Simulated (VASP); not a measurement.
Calculation: PBEsol GGA, VASP's PBE PAW potentials (set 64) (plane waves; VASP 6.6.1).

The input files of a VASP run:

KPOINTS:
```
Automatic mesh
0
Gamma
4 3 4
0.5 0.5 0.5
```

### INCAR
```
SYSTEM=TiO2
PREC=Accurate; ENCUT=400; LREAL=Auto
LASPH=.True.
EDIFF=1E-6; NELM=100; ALGO=Normal
LMAXMIX=4
ISMEAR=0; SIGMA=0.01
GGA=PS
ISIF=2
LWAVE=.False.; LCHARG=.False.
```

### POSCAR
```
TiO2
9.3569370
  0.5600400003   0.0000000000   0.0000000000
  0.0000000000   1.0000000000   0.0000000000
  0.0000000000   0.0000000000   0.5937569100
Ti O
8 16
Cartesian
  0.0772351164   0.3710300000   0.2390346568
  0.4828048838   0.6289700000   0.3547222532
  0.2027848837   0.6289700000   0.5359131118
  0.3572551166   0.3710300000   0.0578437982
  0.3572551166   0.1289700000   0.3547222532
  0.2027848837   0.8710300000   0.2390346568
  0.4828048838   0.8710300000   0.0578437982
  0.0772351164   0.1289700000   0.5359131118
  0.2602561885   0.2697100000   0.2315592573
  0.2997838117   0.7302900000   0.3621976527
  0.0197638116   0.7302900000   0.5284377123
  0.5402761887   0.2697100000   0.0653191977
  0.5402761887   0.2302900000   0.3621976527
  0.0197638116   0.7697100000   0.2315592573
  0.2997838117   0.7697100000   0.0653191977
  0.2602561885   0.2302900000   0.5284377123
  0.4573454654   0.0104800000   0.5053999442
  0.1026945348   0.9895200000   0.0883569658
  0.3827145350   0.9895200000   0.2085214892
  0.1773254653   0.0104800000   0.3852354208
  0.1773254653   0.4895200000   0.0883569658
  0.3827145350   0.5104800000   0.5053999442
  0.1026945348   0.5104800000   0.3852354208
  0.4573454654   0.4895200000   0.2085214892
```

POTCAR, in this order: Ti_sv O (PBE.64 set). Program: vasp_std.

Problem. What will the output report for the number of irreducible k-points (NKPTS), largest plane-wave count, number of space-group operations, FFT grid (NGX, NGY, NGZ)?

Solution. 
```
Item                                           Value
--------------------------------------  ------------
number of irreducible k-points (NKPTS)             8
largest plane-wave count                        4962
number of space-group operations                   8
FFT grid (NGX, NGY, NGZ)                36 × 64 × 36
```

The structure comes from a computed database's entry for TiO2 in the brookite structure (Pbca). The cell was not relaxed at this level.
